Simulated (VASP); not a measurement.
# SrGeSe3 (Pm-3m) in VASP: a series of runs

Runs on SrGeSe3. Level: LDA. Tasks: single point.

Program: VASP 6.6.1. These are calculated values, not measurements. Logs are shortened: lines on timing, memory, paths and dates and some standing lists are left out, and cuts for length are marked.

**1. The cell of the first run**

The structure is cubic, space group Pm-3m (No. 221). Conventional cell: a = 4.931 Å, b = 4.931 Å, c = 4.931 Å, α = 90.00°, β = 90.00°, γ = 90.00°. Within 4.6 Å of Sr (site symmetry m-3m) lie 12 Se at 3.49 Å and 8 Ge at 4.27 Å. Within 3.3 Å of Ge (site symmetry m-3m) lie 6 Se at 2.47 Å. Within 3.3 Å of Se (site symmetry 4/mmm) lie 2 Ge at 2.47 Å.

**2. Single point, LDA**

File INCAR:

```
PREC = Accurate
ENCUT = 500
EDIFF = 1E-6
ISMEAR = 0
SIGMA = 0.05
LREAL = False
LASPH = True
NELM = 120
ALGO = Normal
ISIF = 2
LWAVE = False
LCHARG = False
NBANDS = 29
GGA_COMPAT = False
```

File KPOINTS:

```
Automatic mesh
0
Gamma
  4 4 4
```

File POSCAR:

```
SrGeSe3
1.0
    4.9314894896      0.0000000000      0.0000000000
    0.0000000000      4.9314894896      0.0000000000
    0.0000000000      0.0000000000      4.9314894896
Sr Ge Se
1 1 3
Direct
    0.0000000000      0.0000000000      0.0000000000
    0.5000000000      0.5000000000      0.5000000000
    0.5000000000      0.5000000000      0.0000000000
    0.5000000000      0.0000000000      0.5000000000
    0.0000000000      0.5000000000      0.5000000000
```

Potentials or basis: VASP PAW LDA potentials, release 64 (Sr_sv, Ge_d, Se).

On the command line:

```console
cat potpaw_LDA.64/Sr_sv/POTCAR potpaw_LDA.64/Ge_d/POTCAR potpaw_LDA.64/Se/POTCAR > POTCAR
mpirun -np 1 vasp_std > vasp.out
```

OUTCAR:

```text
PREC = Accurate
   ENCUT = 500
   EDIFF = 1E-6
   ISMEAR = 0
   LREAL = False
   LASPH = True
   NELM = 120
   ISIF = 2

 ion  position               nearest neighbor table
   1  0.000  0.000  0.000-   3 3.49   4 3.49   5 3.49   4 3.49   5 3.49   3 3.49   5 3.49   5 3.49
                             3 3.49   4 3.49   4 3.49   3 3.49
   2  0.500  0.500  0.500-   3 2.47   4 2.47   5 2.47   3 2.47   4 2.47   5 2.47
   3  0.500  0.500  0.000-   2 2.47   2 2.47   1 3.49   1 3.49   1 3.49   1 3.49
   4  0.500  0.000  0.500-   2 2.47   2 2.47   1 3.49   1 3.49   1 3.49   1 3.49
   5  0.000  0.500  0.500-   2 2.47   2 2.47   1 3.49   1 3.49   1 3.49   1 3.49

  LATTYP: Found a simple cubic cell.
 ALAT       =     4.9314894896

  Lattice vectors:

 A1 = (   4.9314894896,   0.0000000000,   0.0000000000)
 A2 = (   0.0000000000,   4.9314894896,   0.0000000000)
 A3 = (   0.0000000000,   0.0000000000,   4.9314894896)

Analysis of symmetry for initial positions (statically):
=====================================================================
 Subroutine PRICEL returns:
 Original cell was already a primitive cell.

 Routine SETGRP: Setting up the symmetry group for a
 simple cubic supercell.

 Subroutine GETGRP returns: Found 48 space group operations
 (whereof 48 operations were pure point group operations)
 out of a pool of 48 trial point group operations.

The static configuration has the point symmetry O_h .

Analysis of symmetry for dynamics (positions and initial velocities):
=====================================================================
 Subroutine PRICEL returns:
 Original cell was already a primitive cell.

 Routine SETGRP: Setting up the symmetry group for a
 simple cubic supercell.

 Subroutine GETGRP returns: Found 48 space group operations
 (whereof 48 operations were pure point group operations)
 out of a pool of 48 trial point group operations.

The dynamic configuration has the point symmetry O_h .

 Subroutine INISYM returns: Found 48 space group operations
 (whereof 48 operations are pure point group operations),
 and found     1 'primitive' translations

----------------------------------------------------------------------------------------

                                     Primitive cell

  volume of cell :     119.9318

  direct lattice vectors                    reciprocal lattice vectors
     4.931489490  0.000000000  0.000000000     0.202778492  0.000000000  0.000000000
     0.000000000  4.931489490  0.000000000     0.000000000  0.202778492  0.000000000
     0.000000000  0.000000000  4.931489490     0.000000000  0.000000000  0.202778492

  length of vectors
     4.931489490  4.931489490  4.931489490     0.202778492  0.202778492  0.202778492

  position of ions in fractional coordinates (direct lattice)
     0.000000000  0.000000000  0.000000000
     0.500000000  0.500000000  0.500000000
     0.500000000  0.500000000  0.000000000
     0.500000000  0.000000000  0.500000000
     0.000000000  0.500000000  0.500000000

  ion indices of the primitive-cell ions
   primitive index   ion index
                 1           1
                 2           2
                 3           3
                 4           4
                 5           5

----------------------------------------------------------------------------------------

 KPOINTS: Automatic mesh

Automatic generation of k-mesh.
 Grid dimensions read from file:
 generate k-points for:    4    4    4

 Generating k-lattice:

  Cartesian coordinates                     Fractional coordinates (reciprocal lattice)
     0.050694623  0.000000000  0.000000000     0.250000000  0.000000000  0.000000000
     0.000000000  0.050694623  0.000000000     0.000000000  0.250000000  0.000000000
     0.000000000  0.000000000  0.050694623     0.000000000  0.000000000  0.250000000

  Length of vectors
     0.050694623  0.050694623  0.050694623

  Shift w.r.t. Gamma in fractional coordinates (k-lattice)
     0.000000000  0.000000000  0.000000000

 Subroutine IBZKPT returns following result:
 ===========================================

 Found     10 irreducible k-points:

 Following reciprocal coordinates:
            Coordinates               Weight
  0.000000  0.000000  0.000000      1.000000
  0.250000  0.000000  0.000000      6.000000
  0.500000  0.000000  0.000000      3.000000
  0.250000  0.250000  0.000000     12.000000
  0.500000  0.250000  0.000000     12.000000
  0.500000  0.500000  0.000000      3.000000
  0.250000  0.250000  0.250000      8.000000
  0.500000  0.250000  0.250000     12.000000
  0.500000  0.500000  0.250000      6.000000
  0.500000  0.500000  0.500000      1.000000
   k-points           NKPTS =     10   k-points in BZ     NKDIM =     10   number of bands    NBANDS=     29
   number of dos      NEDOS =    301   number of ions     NIONS =      5
   total plane-waves  NPLWV =  46656
   dimension x,y,z NGX =    36 NGY =   36 NGZ =   36
   dimension x,y,z NGXF=    72 NGYF=   72 NGZF=   72
   ions per type =               1   1   3
   NGX,Y,Z   is equivalent  to a cutoff of  12.14, 12.14, 12.14 a.u.
   NGXF,Y,Z  is equivalent  to a cutoff of  24.27, 24.27, 24.27 a.u.
 SYSTEM =  unknown system
   PREC   = accura    normal or accurate (medium, high low for compatibility)
   ISTART =      0    job   : 0-new  1-cont  2-samecut
   ICHARG =      2    charge: 1-file 2-atom 10-const
   ISPIN  =      1    spin polarized calculation?
   LNONCOLLINEAR =      F non collinear calculations
   LSORBIT =      F    spin-orbit coupling
   LASPH  =      T    aspherical Exc in radial PAW
   ENCUT  =  500.0 eV  36.75 Ry    6.06 a.u.   8.99  8.99  8.99*2*pi/ulx,y,z
   NELM   =    120;   NELMIN=  2; NELMDL= -5     # of ELM steps
   EDIFF  = 0.1E-05   stopping-criterion for ELM
   LREAL  =      F    real-space projection
   EDIFFG = 0.1E-04   stopping-criterion for IOM
   NSW    =      0    number of steps for IOM
   IBRION =     -1    ionic relax: 0-MD 1-quasi-New 2-CG
   NFREE  =      0    steps in history (QN), initial steepest desc. (CG)
   ISIF   =      2    stress and relaxation
   ISYM   =      2    0-nonsym 1-usesym 2-fastsym
   POTIM  = 0.5000    time-step for ionic-motion
   TEBEG  =    0.0;   TEEND  =   0.0 temperature during run
   PSTRESS=    0.0 pullay stress
   NELECT =      42.0000    total number of electrons
   NUPDOWN=      -1.0000    fix difference up-down
   EMIN   =  10.00;   EMAX   =-10.00  energy-range for DOS
   EFERMI =   0.00;   METHOD = LEGACY
   ISMEAR =     0;   SIGMA  =   0.05  broadening in eV -4-tet -1-fermi 0-gaus
   EFERMI_NEDOS =   21; number of points for ismear=-14 and -15
   IALGO  =     38    algorithm
   IMIX   =      4    mixing-type and parameters
     AMIX     =   0.40;   BMIX     =  1.00
     AMIX_MAG =   1.60;   BMIX_MAG =  1.00
  volume/ion in A,a.u.               =      23.99       161.87
  Fermi-wavevector in a.u.,A,eV,Ry     =   1.153931  2.180613 18.116927  1.331557
  Thomas-Fermi vector in A             =   2.290571
   LORBIT       =      0    0 simple, 1 ext, 2 COOP (PROOUT), +10 PAW based schemes
   GGA     = CA    functional components
   LHFCALC =     F    Hartree Fock is set to
   AEXX    =    0.0000 exact exchange contribution
   IVDW    =     0    specifies the selected vdW correction
   LEPSILON=     F    determine dielectric tensor
   LRPA    =     F    only Hartree local field effects (RPA)
 non-spin polarized calculation
 Gauss-broadening in eV      SIGMA  =   0.05
  energy-cutoff  :      500.00
  volume of cell :      119.93
 maximum number of plane-waves:      3112
 NGX is ok and might be reduce to    36
   NGX = 17   NGY = 17   NGZ = 17

 number of electron      42.0000025 magnetization

 Free energy of the ion-electron system (eV)
  ---------------------------------------------------
  ext. energy  EPLUGINS =         0.00000000
  ---------------------------------------------------
  free energy    TOTEN  =       -23.15137658 eV

  energy without entropy =      -23.14620644  energy(sigma->0) =      -23.14879151

 E-fermi :   3.6094     XC(G=0): -10.0153

 val. band max:        3.5783998983   @ k =   0.2500   0.2500   0.0000
 cond. band min:       3.7117423327   @ k =   0.5000   0.2500   0.2500
 fundamental gap:      0.1333424344
 Fermi energy:         3.6093549233

 k-point     1 :       0.0000    0.0000    0.0000
  band No.  band energies     occupation
      1     -31.1745      2.00000
      2     -21.0860      2.00000
      3     -21.0860      2.00000
      4     -21.0298      2.00000
      5     -21.0298      2.00000
      6     -21.0298      2.00000
[... 21 lines left out ...]
     28       7.1592      0.00000
     29      11.1202      0.00000

 k-point     2 :       0.2500    0.0000    0.0000
  band No.  band energies     occupation
      1     -31.1741      2.00000
      2     -21.0860      2.00000
      3     -21.0843      2.00000
      4     -21.0301      2.00000
      5     -21.0301      2.00000
      6     -21.0298      2.00000
[... 21 lines left out ...]
     28       8.2707      0.00000
     29      10.3074      0.00000

 k-point     3 :       0.5000    0.0000    0.0000
  band No.  band energies     occupation
      1     -31.1737      2.00000
      2     -21.0860      2.00000
      3     -21.0825      2.00000
      4     -21.0303      2.00000
      5     -21.0303      2.00000
      6     -21.0298      2.00000
[... 21 lines left out ...]
     28       9.4805      0.00000
     29       9.8764      0.00000

 k-point     4 :       0.2500    0.2500    0.0000
  band No.  band energies     occupation
      1     -31.1737      2.00000
      2     -21.0852      2.00000
      3     -21.0834      2.00000
      4     -21.0304      2.00000
      5     -21.0301      2.00000
      6     -21.0301      2.00000
[... 149 lines left out ...]
     28       8.9977      0.00000
     29       9.6668      0.00000

 k-point     9 :       0.5000    0.5000    0.2500
  band No.  band energies     occupation
      1     -31.1727      2.00000
      2     -21.0825      2.00000
      3     -21.0807      2.00000
      4     -21.0309      2.00000
      5     -21.0306      2.00000
      6     -21.0306      2.00000
[... 21 lines left out ...]
     28       8.8314      0.00000
     29       8.8314      0.00000

 k-point    10 :       0.5000    0.5000    0.5000
  band No.  band energies     occupation
      1     -31.1723      2.00000
      2     -21.0808      2.00000
      3     -21.0808      2.00000
      4     -21.0309      2.00000
      5     -21.0309      2.00000
      6     -21.0309      2.00000
[... 21 lines left out ...]
     28       8.0521      0.00000
     29       8.0917      0.00000

------------------------ aborting loop because EDIFF is reached ----------------------------------------

  FORCE on cell =-STRESS in cart. coord.  units (eV):
  Direction    XX          YY          ZZ          XY          YZ          ZX
  --------------------------------------------------------------------------------------
  -------------------------------------------------------------------------------------
  Total        1.2002000      1.2002000      1.2002000     -0.0000000      0.0000000      0.0000000
  in kB       16.0335567     16.0335567     16.0335567     -0.0000000      0.0000000      0.0000000
  external PRESSURE =      16.0335567 kB  Pullay stress =       0.0000000 kB

 VOLUME and BASIS-vectors are now :
 -----------------------------------------------------------------------------
  energy-cutoff  :      500.00
  volume of cell :      119.93
      direct lattice vectors                 reciprocal lattice vectors
     4.931489490  0.000000000  0.000000000     0.202778492  0.000000000  0.000000000
     0.000000000  4.931489490  0.000000000     0.000000000  0.202778492  0.000000000
     0.000000000  0.000000000  4.931489490     0.000000000  0.000000000  0.202778492

 POSITION                                       TOTAL-FORCE (eV/Angst)
 -----------------------------------------------------------------------------------
      0.00000      0.00000      0.00000         0.000000      0.000000      0.000000
      2.46574      2.46574      2.46574         0.000000      0.000000      0.000000
      2.46574      2.46574      0.00000         0.000000      0.000000      0.000000
      2.46574      0.00000      2.46574         0.000000      0.000000      0.000000
      0.00000      2.46574      2.46574         0.000000      0.000000      0.000000
 -----------------------------------------------------------------------------------
    total drift:                                0.000000      0.000000      0.000000

  FREE ENERGIE OF THE ION-ELECTRON SYSTEM (eV)
  ---------------------------------------------------
  free  energy   TOTEN  =       -23.1513765781 eV

  energy  without entropy=      -23.1462064402  energy(sigma->0) =      -23.14879151
```

Run time: 23 s. Hardware: 1 thread of Intel Xeon (Emerald Rapids), shared host; peak memory 0.19 GiB.

What came out:

- Free energy: -23.1514 eV
- Pressure: 1.6 GPa
- Band gap on the k mesh: zero (bands 21 and 22 overlap by 1.45 eV)

**3. Single point, LDA (24.54 Å³/atom)**

This run uses another cell than the first one, of 24.54 Å³/atom.

File INCAR:

```
PREC = Accurate
ENCUT = 500
EDIFF = 1E-6
ISMEAR = -1
SIGMA = 0.15
LREAL = F
LASPH = T
NELM = 120
ALGO = Normal
ISIF = 2
LWAVE = F
LCHARG = F
NBANDS = 29
GGA_COMPAT = F
```

File KPOINTS:

```
regular mesh
0
Gamma
  8 8 8
```

Changes to POSCAR since step 2:

```diff
@@ -2,5 +2,5 @@
 1.0
-    4.9314894896      0.0000000000      0.0000000000
-    0.0000000000      4.9314894896      0.0000000000
-    0.0000000000      0.0000000000      4.9314894896
+    4.9689000000      0.0000000000      0.0000000000
+    0.0000000000      4.9689000000      0.0000000000
+    0.0000000000      0.0000000000      4.9689000000
 Sr Ge Se
```

Potentials or basis: VASP PAW LDA potentials, release 64 (Sr_sv, Ge_d, Se).

On the command line:

```console
cat potpaw_LDA.64/Sr_sv/POTCAR potpaw_LDA.64/Ge_d/POTCAR potpaw_LDA.64/Se/POTCAR > POTCAR
mpirun -np 1 vasp_std > vasp.out
```

OUTCAR:

```text
PREC = Accurate
   ENCUT = 500
   EDIFF = 1E-6
   ISMEAR = -1
   LREAL = F
   LASPH = T
   NELM = 120
   ISIF = 2

 ion  position               nearest neighbor table
   1  0.000  0.000  0.000-   3 3.51   4 3.51   5 3.51   4 3.51   5 3.51   3 3.51   5 3.51   5 3.51
                             3 3.51   4 3.51   4 3.51   3 3.51
   2  0.500  0.500  0.500-   3 2.48   4 2.48   5 2.48   3 2.48   4 2.48   5 2.48
   3  0.500  0.500  0.000-   2 2.48   2 2.48   1 3.51   1 3.51   1 3.51   1 3.51
   4  0.500  0.000  0.500-   2 2.48   2 2.48   1 3.51   1 3.51   1 3.51   1 3.51
   5  0.000  0.500  0.500-   2 2.48   2 2.48   1 3.51   1 3.51   1 3.51   1 3.51

  LATTYP: Found a simple cubic cell.
 ALAT       =     4.9689000000

  Lattice vectors:

 A1 = (   4.9689000000,   0.0000000000,   0.0000000000)
 A2 = (   0.0000000000,   4.9689000000,   0.0000000000)
 A3 = (   0.0000000000,   0.0000000000,   4.9689000000)

Analysis of symmetry for initial positions (statically):
=====================================================================
 Subroutine PRICEL returns:
 Original cell was already a primitive cell.

[... 177 lines left out ...]
 cond. band min:       3.7118744945   @ k =   0.5000   0.3750   0.3750
 fundamental gap:      0.0902500856
 Fermi energy:         3.7014241206

 k-point     1 :       0.0000    0.0000    0.0000
  band No.  band energies     occupation
      1     -31.4449      2.00000
      2     -21.2912      2.00000
      3     -21.2912      2.00000
      4     -21.2392      2.00000
      5     -21.2392      2.00000
      6     -21.2392      2.00000
[... 757 lines left out ...]
     28       9.0627      0.00000
     29       9.2675      0.00000

 [... further k-points ...]

------------------------ aborting loop because EDIFF is reached ----------------------------------------

  FORCE on cell =-STRESS in cart. coord.  units (eV):
  Direction    XX          YY          ZZ          XY          YZ          ZX
  --------------------------------------------------------------------------------------
  -------------------------------------------------------------------------------------
  Total        0.2174836      0.2174836      0.2174836     -0.0000000      0.0000000      0.0000000
  in kB        2.8402482      2.8402482      2.8402482     -0.0000000      0.0000000      0.0000000
  external PRESSURE =       2.8402482 kB  Pullay stress =       0.0000000 kB

 VOLUME and BASIS-vectors are now :
 -----------------------------------------------------------------------------
  energy-cutoff  :      500.00
  volume of cell :      122.68
      direct lattice vectors                 reciprocal lattice vectors
     4.968900000  0.000000000  0.000000000     0.201251786  0.000000000  0.000000000
     0.000000000  4.968900000  0.000000000     0.000000000  0.201251786  0.000000000
     0.000000000  0.000000000  4.968900000     0.000000000  0.000000000  0.201251786

 POSITION                                       TOTAL-FORCE (eV/Angst)
 -----------------------------------------------------------------------------------
      0.00000      0.00000      0.00000         0.000000      0.000000      0.000000
      2.48445      2.48445      2.48445         0.000000      0.000000      0.000000
      2.48445      2.48445      0.00000         0.000000      0.000000      0.000000
      2.48445      0.00000      2.48445         0.000000      0.000000      0.000000
      0.00000      2.48445      2.48445         0.000000      0.000000      0.000000
 -----------------------------------------------------------------------------------
    total drift:                                0.000000      0.000000      0.000000

  FREE ENERGIE OF THE ION-ELECTRON SYSTEM (eV)
  ---------------------------------------------------
  free  energy   TOTEN  =       -23.1695483487 eV

  energy  without entropy=      -22.9762188573  energy(sigma->0) =      -23.07288360
```

Wall time 2.4 min (1 thread of Intel Xeon (Emerald Rapids), shared host); peak memory 0.25 GiB.

What came out:

```
Free energy            : -23.1695 eV
Pressure               : 0.3 GPa
Band gap on the k mesh : zero (bands 21 and 22 overlap by 1.41 eV)
```

Levels at points of the mesh, in eV from the Fermi level:
```tsv
k point	band 18	band 19	band 20	band 21	band 22	band 23	band 24	band 25
(0.00, 0.00, 0.00)	-0.99	-0.99	-0.62	-0.62	-0.62	2.52	2.70	2.70
(0.50, 0.00, 0.00)	-1.89	-1.89	-1.01	-1.01	0.87	2.18	3.90	4.83
(0.50, 0.50, 0.00)	-2.05	-2.05	-0.89	0.40	2.04	2.41	2.41	4.05
(0.50, 0.50, 0.50)	-0.85	0.56	0.56	0.56	1.89	1.89	1.89	2.43
```

(Part 1 of 2 ends here.)

The gap in the log of VASP goes by the Fermi energy; the results here count the filled bands.